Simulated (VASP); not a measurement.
# TlGa (Fm-3m) in VASP: notebook

One crystal, TlGa, is run at these levels: r2SCAN+D3(BJ), r2SCAN; tasks: relaxation of cell and atoms, relaxation of the atoms, single point.

Program: VASP 6.6.1. These are calculated values, not measurements. Logs are shortened: lines on timing, memory, paths and dates and some standing lists are left out, and cuts for length are marked.

### 1 The crystal as given

The structure is cubic, space group Fm-3m (No. 225). Conventional cell: a = 6.050 Å, b = 6.050 Å, c = 6.050 Å, α = 90.00°, β = 90.00°, γ = 90.00°. Tl (site symmetry m-3m) has 6 Ga at 3.02 Å as nearest neighbours. Around Ga (site symmetry m-3m) lie 6 Tl at 3.02 Å.

The cell was built by a generator and needn't be a form met in nature.

### 2 Relaxation of cell and atoms, r2SCAN+D3(BJ)

INCAR reads:

```
SYSTEM = TlGa
  ALGO = Normal
  EDIFF = 1E-6
  EDIFFG = -0.02
  ENCUT = 600
  IBRION = 2
  ISIF = 3
  ISMEAR = 1
  IVDW = 12
  LASPH = .True.
  LCHARG = .False.
  LMIXTAU = .True.
  LREAL = .False.
  LWAVE = .False.
  METAGGA = R2SCAN
  NELM = 80
  NSW = 60
  PREC = Accurate
  SIGMA = 0.1
  VDW_A1 = 0.49484001
  VDW_A2 = 5.73083694
  VDW_S6 = 1.0
  VDW_S8 = 0.78981345
```

KPOINTS reads:

```
k-points
0
Gamma
  8 8 8
  0 0 0
```

POSCAR reads:

```
TlGa
1.0
    0.0000000000      3.0248848800      3.0248848800
    3.0248848800      0.0000000000      3.0248848800
    3.0248848800      3.0248848800      0.0000000000
Tl Ga
1 1
Direct
    0.0000000000      0.0000000000      0.0000000000
    0.5000000000      0.5000000000      0.5000000000
```

Potentials or basis: VASP PAW PBE potentials, release 64 (Tl_d, Ga_d).

Run with:

```bash
$ cat potpaw_PBE.64/Tl_d/POTCAR potpaw_PBE.64/Ga_d/POTCAR > POTCAR
$ mpirun -np 1 vasp_std > vasp.out
```

OUTCAR:

```text
SYSTEM = TlGa
   EDIFF = 1E-6
   EDIFFG = -0.02
   ENCUT = 600
   IBRION = 2
   ISIF = 3
   ISMEAR = 1
   IVDW = 12
   LASPH = .True.
   LREAL = .False.
   METAGGA = R2SCAN
   NELM = 80
   NSW = 60
   PREC = Accurate
 IVDW          = 12

 ion  position               nearest neighbor table
   1  0.000  0.000  0.000-   2 3.02   2 3.02   2 3.02   2 3.02   2 3.02   2 3.02
   2  0.500  0.500  0.500-   1 3.02   1 3.02   1 3.02   1 3.02   1 3.02   1 3.02

  LATTYP: Found a face centered cubic cell.
 ALAT       =     6.0497697600

  Lattice vectors:

 A1 = (   0.0000000000,   3.0248848800,   3.0248848800)
 A2 = (   3.0248848800,   0.0000000000,   3.0248848800)
 A3 = (   3.0248848800,   3.0248848800,   0.0000000000)

Analysis of symmetry for initial positions (statically):
=====================================================================
 Subroutine PRICEL returns:
 Original cell was already a primitive cell.

 Routine SETGRP: Setting up the symmetry group for a
 face centered cubic supercell.

 Subroutine GETGRP returns: Found 48 space group operations
 (whereof 48 operations were pure point group operations)
 out of a pool of 48 trial point group operations.

The static configuration has the point symmetry O_h .

Analysis of symmetry for dynamics (positions and initial velocities):
=====================================================================
 Subroutine PRICEL returns:
 Original cell was already a primitive cell.

 Routine SETGRP: Setting up the symmetry group for a
 face centered cubic supercell.

 Subroutine GETGRP returns: Found 48 space group operations
 (whereof 48 operations were pure point group operations)
 out of a pool of 48 trial point group operations.

The dynamic configuration has the point symmetry O_h .

 Subroutine INISYM returns: Found 48 space group operations
 (whereof 48 operations are pure point group operations),
 and found     1 'primitive' translations

----------------------------------------------------------------------------------------

                                     Primitive cell

  volume of cell :      55.3550

  direct lattice vectors                    reciprocal lattice vectors
     0.000000000  3.024884880  3.024884880    -0.165295547  0.165295547  0.165295547
     3.024884880  0.000000000  3.024884880     0.165295547 -0.165295547  0.165295547
     3.024884880  3.024884880  0.000000000     0.165295547  0.165295547 -0.165295547

  length of vectors
     4.277833222  4.277833222  4.277833222     0.286300285  0.286300285  0.286300285

  position of ions in fractional coordinates (direct lattice)
     0.000000000  0.000000000  0.000000000
     0.500000000  0.500000000  0.500000000

  ion indices of the primitive-cell ions
   primitive index   ion index
                 1           1
                 2           2

----------------------------------------------------------------------------------------

 KPOINTS: k-points

Automatic generation of k-mesh.
 Grid dimensions read from file:
 generate k-points for:    8    8    8

 Generating k-lattice:

  Cartesian coordinates                     Fractional coordinates (reciprocal lattice)
    -0.020661943  0.020661943  0.020661943     0.125000000  0.000000000  0.000000000
     0.020661943 -0.020661943  0.020661943     0.000000000  0.125000000  0.000000000
     0.020661943  0.020661943 -0.020661943     0.000000000  0.000000000  0.125000000

  Length of vectors
     0.035787536  0.035787536  0.035787536

  Shift w.r.t. Gamma in fractional coordinates (k-lattice)
     0.000000000  0.000000000  0.000000000

 Subroutine IBZKPT returns following result:
 ===========================================

 Found     29 irreducible k-points:

 Following reciprocal coordinates:
            Coordinates               Weight
  0.000000  0.000000  0.000000      1.000000
  0.125000  0.000000  0.000000      8.000000
  0.250000  0.000000  0.000000      8.000000
  0.375000  0.000000  0.000000      8.000000
  0.500000  0.000000  0.000000      4.000000
  0.125000  0.125000  0.000000      6.000000
[... 16 lines left out ...]
  0.500000  0.250000  0.125000     48.000000
 -0.375000  0.250000  0.125000     24.000000
 [... further k-points ...]
   k-points           NKPTS =     29   k-points in BZ     NKDIM =     29   number of bands    NBANDS=     17
   number of dos      NEDOS =    301   number of ions     NIONS =      2
   total plane-waves  NPLWV =  46656
   dimension x,y,z NGX =    36 NGY =   36 NGZ =   36
   dimension x,y,z NGXF=    72 NGYF=   72 NGZF=   72
   ions per type =               1   1
   NGX,Y,Z   is equivalent  to a cutoff of  13.99, 13.99, 13.99 a.u.
   NGXF,Y,Z  is equivalent  to a cutoff of  27.98, 27.98, 27.98 a.u.
 SYSTEM =  TlGa
   PREC   = accura    normal or accurate (medium, high low for compatibility)
   ISTART =      0    job   : 0-new  1-cont  2-samecut
   ICHARG =      2    charge: 1-file 2-atom 10-const
   ISPIN  =      1    spin polarized calculation?
   LNONCOLLINEAR =      F non collinear calculations
   LSORBIT =      F    spin-orbit coupling
   LASPH  =      T    aspherical Exc in radial PAW
   ENCUT  =  600.0 eV  44.10 Ry    6.64 a.u.   8.54  8.54  8.54*2*pi/ulx,y,z
   NELM   =     80;   NELMIN=  2; NELMDL= -5     # of ELM steps
   EDIFF  = 0.1E-05   stopping-criterion for ELM
   LREAL  =      F    real-space projection
   EDIFFG = -.2E-01   stopping-criterion for IOM
   NSW    =     60    number of steps for IOM
   IBRION =      2    ionic relax: 0-MD 1-quasi-New 2-CG
   NFREE  =      1    steps in history (QN), initial steepest desc. (CG)
   ISIF   =      3    stress and relaxation
   ISYM   =      2    0-nonsym 1-usesym 2-fastsym
   POTIM  = 0.5000    time-step for ionic-motion
   TEBEG  =    0.0;   TEEND  =   0.0 temperature during run
   PSTRESS=    0.0 pullay stress
   NELECT =      26.0000    total number of electrons
   NUPDOWN=      -1.0000    fix difference up-down
   EMIN   =  10.00;   EMAX   =-10.00  energy-range for DOS
   EFERMI =   0.00;   METHOD = LEGACY
   ISMEAR =     1;   SIGMA  =   0.10  broadening in eV -4-tet -1-fermi 0-gaus
   EFERMI_NEDOS =   21; number of points for ismear=-14 and -15
   IALGO  =     38    algorithm
   IMIX   =      4    mixing-type and parameters
     AMIX     =   0.40;   BMIX     =  1.00
     AMIX_MAG =   1.60;   BMIX_MAG =  1.00
  volume/ion in A,a.u.               =      27.68       186.78
  Fermi-wavevector in a.u.,A,eV,Ry     =   1.272566  2.404802 22.033616  1.619425
  Thomas-Fermi vector in A             =   2.405438
   LORBIT       =      0    0 simple, 1 ext, 2 COOP (PROOUT), +10 PAW based schemes
   METAGGA = R2SCAN    functional components
   LHFCALC =     F    Hartree Fock is set to
   AEXX    =    0.0000 exact exchange contribution
   IVDW    =    12    specifies the selected vdW correction
   LEPSILON=     F    determine dielectric tensor
   LRPA    =     F    only Hartree local field effects (RPA)
 conjugate gradient relaxation of ions
 non-spin polarized calculation
 Methfessel and Paxton  Order N= 1 SIGMA  =   0.10
  energy-cutoff  :      600.00
  volume of cell :       55.35
 maximum number of plane-waves:      1868
 NGX is ok and might be reduce to    36
   NGX = 17   NGY = 17   NGZ = 17

--------------------------------------- Ionic step        1  -------------------------------------------

 number of electron      26.0000003 magnetization

 Free energy of the ion-electron system (eV)
  ---------------------------------------------------
  ext. energy  EPLUGINS =         0.00000000
  ---------------------------------------------------
  free energy    TOTEN  =       -64.11855339 eV

  energy without entropy =      -64.11881208  energy(sigma->0) =      -64.11863962

------------------------ aborting loop because EDIFF is reached ----------------------------------------

 Edisp (eV)   -0.26078

 E8    (eV) :    -0.1057

  FORCE on cell =-STRESS in cart. coord.  units (eV):
  Direction    XX          YY          ZZ          XY          YZ          ZX
  --------------------------------------------------------------------------------------
  -------------------------------------------------------------------------------------
  Total      -1.14981    -1.14981    -1.14981    -0.00000     0.00000    -0.00000
  in kB     -33.27968   -33.27968   -33.27968    -0.00000     0.00000    -0.00000
  external pressure =      -33.28 kB  Pullay stress =        0.00 kB
[... 61 lines left out ...]
  energy  without entropy=      -64.4423930692  energy(sigma->0) =      -64.44213547

--------------------------------------- Ionic step        3  -------------------------------------------

 number of electron      26.0000003 magnetization

 Free energy of the ion-electron system (eV)
  ---------------------------------------------------
  ext. energy  EPLUGINS =         0.00000000
  ---------------------------------------------------
  free energy    TOTEN  =       -64.15444168 eV

  energy without entropy =      -64.15455099  energy(sigma->0) =      -64.15447812

 E-fermi :   5.5569     XC(G=0): -11.0362

 val. band max:        5.5220143689   @ k =   0.3750   0.2500   0.0000
 cond. band min:       5.6416936202   @ k =  -0.3750   0.3750   0.0000
 fundamental gap:      0.1196792513
 Fermi energy:         5.5568786285

 k-point     1 :       0.0000    0.0000    0.0000
  band No.  band energies     occupation
      1     -10.0184      2.00000
      2     -10.0184      2.00000
      3      -9.9510      2.00000
      4      -9.9510      2.00000
      5      -9.9510      2.00000
      6      -6.4658      2.00000
[... 9 lines left out ...]
     16      14.0108      0.00000
     17      14.0108      0.00000
[... 443 lines left out ...]
      1      -9.9863      2.00000
      2      -9.9704      2.00000
      3      -9.9353      2.00000
      4      -9.9300      2.00000
      5      -9.9200      2.00000
      6      -6.6884      2.00000
[... 9 lines left out ...]
     16      10.0353      0.00000
     17      13.9704      0.00000

 [... further k-points ...]

------------------------ aborting loop because EDIFF is reached ----------------------------------------

 Edisp (eV)   -0.29094

 E8    (eV) :    -0.1180

  FORCE on cell =-STRESS in cart. coord.  units (eV):
  Direction    XX          YY          ZZ          XY          YZ          ZX
  --------------------------------------------------------------------------------------
  -------------------------------------------------------------------------------------
  Total      -0.00874    -0.00874    -0.00874     0.00000    -0.00000     0.00000
  in kB      -0.28130    -0.28130    -0.28130     0.00000    -0.00000     0.00000
  external pressure =       -0.28 kB  Pullay stress =        0.00 kB
[... 17 lines left out ...]
  FREE ENERGIE OF THE ION-ELECTRON SYSTEM (eV)
  ---------------------------------------------------
  free  energy   TOTEN  =       -64.4453805738 eV

  energy  without entropy=      -64.4454898923  energy(sigma->0) =      -64.44541701

 reached required accuracy - stopping structural energy minimisation
```

It took 4.3 min on 1 thread of Intel Xeon Platinum 8375C at 2.90GHz (Ice Lake), shared host; peak memory 0.25 GiB.

What came out:

```yaml
Free_energy: -64.4454 eV
Relaxed_volume: 24.88 Å³/atom
Relaxed_cell: a = 4.129 Å, b = 4.129 Å, c = 4.129 Å, α = 60.00°, β = 60.00°, γ = 60.00°
Space_group_after_relaxing_to_0.05_Å: Fm-3m (No. 225)
Energy_gained_by_relaxing: 33.0 meV/atom
Ionic_steps: 3
Pressure_after_relaxing: 0.0 GPa
Band_gap_on_the_k_mesh: none (metal or under the smearing width)
Dispersion_energy_per_atom: -0.145 eV
```

The path:
```csv
step,energy change (eV),largest force (eV/Å),pressure (GPa),volume (Å³)
1,0.0000,0.0000,-3.33,55.35
2,-0.0627,0.0000,-0.91,50.88
3,-0.0661,0.0000,-0.03,49.76
```

Final structure:
```
CELL_PARAMETERS angstrom
0.00000 2.91938 2.91938
2.91938 0.00000 2.91938
2.91938 2.91938 0.00000
ATOMIC_POSITIONS crystal
Tl 0.00000 0.00000 0.00000
Ga 0.50000 0.50000 0.50000
```

Levels at points of the mesh, in eV from the Fermi level:
| k point | band 10 | band 11 | band 12 | band 13 | band 14 | band 15 | band 16 | band 17 |
| --- | --- | --- | --- | --- | --- | --- | --- | --- |
| (0.00, 0.00, 0.00) | -11.99 | -10.78 | 1.84 | 2.13 | 2.13 | 2.13 | 8.45 | 8.45 |
| (0.50, 0.00, 0.00) | -11.93 | -7.30 | -6.94 | 3.43 | 3.43 | 3.69 | 3.69 | 4.24 |
| (0.50, 0.50, 0.00) | -11.88 | -6.64 | -3.79 | -2.52 | -0.76 | -0.76 | 5.09 | 11.58 |

Caveat: the PAW data sets were made with another functional, which shifts forces and pressure a little; pairwise dispersion overbinds metals, which lowers pressure and volume.

### 3 Relaxation of the atoms, r2SCAN (atoms moved at random, drawn with an rms of 0.15 Å)

run.py reads:

```python
from ase.calculators.vasp import Vasp
from ase.io import read
from ase.optimize import LBFGS

atoms = read('POSCAR')
calc = Vasp(
    directory='calc',
    xc='r2scan',
    pp='PBE',
    setups='recommended',
    prec='Accurate',
    encut=520,
    ediff=1e-06,
    ismear=1,
    sigma=0.1,
    lreal=False,
    lasph=True,
    nelm=100,
    algo='Normal',
    isif=2,
    lwave=True,
    lcharg=False,
    lmixtau=True,
    kpts=[6, 6, 6],
    gamma=True,
)
atoms.calc = calc
opt = LBFGS(atoms, trajectory='relax.traj')
converged = opt.run(fmax=0.005, steps=40)
print('converged:', converged)

print('energy (eV):', atoms.get_potential_energy())
print('free energy (eV):', atoms.get_potential_energy(force_consistent=True))
print('forces (eV/A):')
print(atoms.get_forces())
print('stress (eV/A^3, Voigt):', atoms.get_stress())
print('Fermi level (eV):', calc.get_fermi_level())
print('cell (A, degrees):', atoms.cell.cellpar())
print('volume (A^3):', atoms.get_volume())
print('scaled positions:')
print(atoms.get_scaled_positions())
```

POSCAR reads:

```
TlGa
1.0
    0.0000000000      3.0248848800      3.0248848800
    3.0248848800      0.0000000000      3.0248848800
    3.0248848800      3.0248848800      0.0000000000
Tl Ga
1 1
Direct
   -0.0257340000      0.0112690000     -0.0151830000
    0.4946320000      0.5214360000      0.5060440000
```

Potentials or basis: VASP PAW PBE potentials, release 64 (Tl_d, Ga_d).

Run with:

```bash
$ python run.py
```

It took 15 min on 1 thread of Intel Xeon Platinum 8375C at 2.90GHz (Ice Lake), shared host; peak memory 0.23 GiB.

The run converged. Its results:

| Property | Result |
| --- | --- |
| Free energy | -64.0945 eV |
| Energy gained by relaxing | 16.0 meV/atom |
| Ionic steps | 7 |
| Pressure after relaxing | -2.5 GPa |
| Largest force after relaxing | 0.004 eV/Å |
| Band gap on the k mesh | none (metal or under the smearing width) |

Forces on the atoms (eV/Å):
```
Tl   0.000 -0.004  0.000
Ga   0.000  0.004  0.000
```

Step by step:
```tsv
step	energy change (eV)	largest force (eV/Å)	pressure (GPa)
1	0.0000	0.3420	-2.24
2	-0.0032	0.3246	-2.27
3	-0.0318	0.0271	-2.50
4	-0.0319	0.0141	-2.50
5	-0.0320	0.0128	-2.50
6	-0.0320	0.0108	-2.50
7	-0.0320	0.0037	-2.49
```

Final structure:
```
Tl Ga
1.0
     0.00000    3.02488    3.02488
     3.02488    0.00000    3.02488
     3.02488    3.02488    0.00000
Tl Ga
1 1
Direct
  0.98448 0.01628 0.99546
  0.48441 0.51643 0.49540
```

Levels at points of the mesh, in eV from the Fermi level:
```tsv
k point	band 10	band 11	band 12	band 13	band 14	band 15	band 16	band 17
(0.00, 0.00, 0.00)	-11.80	-9.98	0.87	2.09	2.09	2.09	7.91	7.91
(0.50, 0.00, 0.00)	-11.74	-6.87	-6.48	3.22	3.22	3.58	3.58	3.97
(0.00, 0.50, 0.00)	-11.74	-6.87	-6.48	3.22	3.22	3.58	3.58	3.97
(0.50, 0.50, 0.50)	-11.74	-6.87	-6.48	3.22	3.22	3.58	3.58	3.97
(0.50, 0.50, 0.00)	-11.70	-6.43	-3.21	-2.85	-0.49	-0.49	5.05	10.65
(0.50, 0.00, 0.50)	-11.70	-6.43	-3.21	-2.85	-0.49	-0.49	5.05	10.65
```

Caveat: the PAW data sets were made with another functional, which shifts forces and pressure a little. Spin-orbit coupling is left out, which matters for the levels of Tl.

### 4 Single point, r2SCAN

INCAR reads:

```
PREC = Accurate
ENCUT = 520
EDIFF = 1E-6
ISMEAR = -1
SIGMA = 0.05
LREAL = False
LASPH = True
NELM = 80
ALGO = Normal
ISIF = 2
LWAVE = False
LCHARG = False
METAGGA = R2SCAN
LMIXTAU = True
```

KPOINTS reads:

```
Automatic mesh
0
Gamma
  8 8 8
```

POSCAR reads:

```
TlGa
1.0
    0.0000000000      3.0248848800      3.0248848800
    3.0248848800      0.0000000000      3.0248848800
    3.0248848800      3.0248848800      0.0000000000
Tl Ga
1 1
Direct
    0.0000000000      0.0000000000      0.0000000000
    0.5000000000      0.5000000000      0.5000000000
```

Run with:

```bash
$ cat potpaw_PBE.64/Tl_d/POTCAR potpaw_PBE.64/Ga_d/POTCAR > POTCAR
$ mpirun -np 1 vasp_std > vasp.out
```

Wall time 63 s (1 thread of Intel Xeon Platinum 8375C at 2.90GHz (Ice Lake), shared host); peak memory 0.2 GiB.

It converged, with:

```
Free energy            : -64.1218 eV
Pressure               : -2.5 GPa
Band gap on the k mesh : none (metal or under the smearing width)
```

Levels at points of the mesh, in eV from the Fermi level:
| k point | band 11 | band 12 | band 13 | band 14 | band 15 | band 16 |
| --- | --- | --- | --- | --- | --- | --- |
| (0.00, 0.00, 0.00) | -10.08 | 0.77 | 1.98 | 1.98 | 1.98 | 7.81 |
| (0.50, 0.00, 0.00) | -6.98 | -6.58 | 3.12 | 3.12 | 3.47 | 3.47 |
| (0.50, 0.50, 0.00) | -6.53 | -3.31 | -2.95 | -0.59 | -0.59 | 4.95 |

Caveat: the PAW data sets were made with another functional, which shifts forces and pressure a little. Spin-orbit coupling is left out, which matters for the levels of Tl.

### 5 The runs side by side

```csv
task,level,cell,k mesh,cutoff (eV),smearing,optimiser,gap on the mesh (eV),pressure (GPa)
relaxation of cell and atoms,r2SCAN+D3(BJ),relaxed,8 × 8 × 8,600,methfessel-paxton 0.1 eV,-,none,0.0
relaxation of the atoms,r2SCAN,"atoms relaxed from: atoms moved at random, drawn with an rms of 0.15 Å",6 × 6 × 6,520,methfessel-paxton 0.1 eV,LBFGS,none,-2.5
single point,r2SCAN,as given,8 × 8 × 8,520,fermi-dirac 0.05 eV,-,none,-2.5
```

Alike in all rows: potentials or basis VASP PAW PBE potentials, release 64 (Tl_d, Ga_d); no spin polarisation.

Caveats: the PAW data sets were made with another functional, which shifts forces and pressure a little; pairwise dispersion overbinds metals, which lowers pressure and volume (some runs).

Absolute energies hang on the potentials; compare differences alone.
